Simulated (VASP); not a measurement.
Input for VASP

**POSCAR**
```
Sc
1
    1.6550000000    -2.8665440000     0.0000000000
    1.6550000000     2.8665440000     0.0000000000
    0.0000000000     0.0000000000     5.2700000000
Sc
2
Direct
  0.3417270000   0.6785540000   0.2501980000
  0.6582730000   0.3214460000   0.7498020000
```

### KPOINTS
```
Automatic mesh
0
Gamma
11 11 6
0 0 0
```

### INCAR
```
ALGO  =  Normal   ! blocked Davidson
GGA  =  PE   ! PBE
LASPH  =  .TRUE.
SIGMA  =  0.1   ! width (eV)
NELM  =  100
LWAVE  =  .FALSE.
SYSTEM  =  Sc
LREAL  =  .FALSE.
PREC  =  Accurate
EDIFF  =  1E-6
LMAXMIX  =  4
ISMEAR  =  -1
ENCUT  =  300   ! plane-wave cut-off (eV)
LCHARG  =  .FALSE.
ISIF  =  2
```

POTCAR, in this order: Sc_sv (PBE.64 set). Program: vasp_std.

Translate this PBE calculation to the unnamed code.

One equivalent input (not run):
Unnamed-code input:
```yaml
crystal:
  lattice:
    - [1.6550000, -2.8665440, 0.0000000]
    - [1.6550000, 2.8665440, 0.0000000]
    - [0.0000000, 0.0000000, 5.2700000]
  atoms:
    - { symbol: Sc, position: [0.3417270, 0.6785540, 0.2501980] }
    - { symbol: Sc, position: [0.6582730, 0.3214460, 0.7498020] }
kpoints:
  mp_grid: { grid: [11, 11, 6] }
hamiltonian:
  xc: pbe
  pseudopotentials: { kind: paw }
scf:
  occupations: { method: fermi_dirac, width: 0.1 }
  max_iter: 100
output: { forces: true, stress: true, eigenvalues: true }
```
What does not carry over: each code has its own PAW files, so the cut-off isn't converted (ENCUT is set for VASP's; basis.ecutwfc is left out, and the unnamed code then takes the one that its files recommend); the unnamed code stops its SCF on the density residual and VASP on the energy change (EDIFF).

The structure is a typed Sc crystal (P6_3/mmc). The cell was not relaxed at this level, atoms are displaced from their ideal sites.
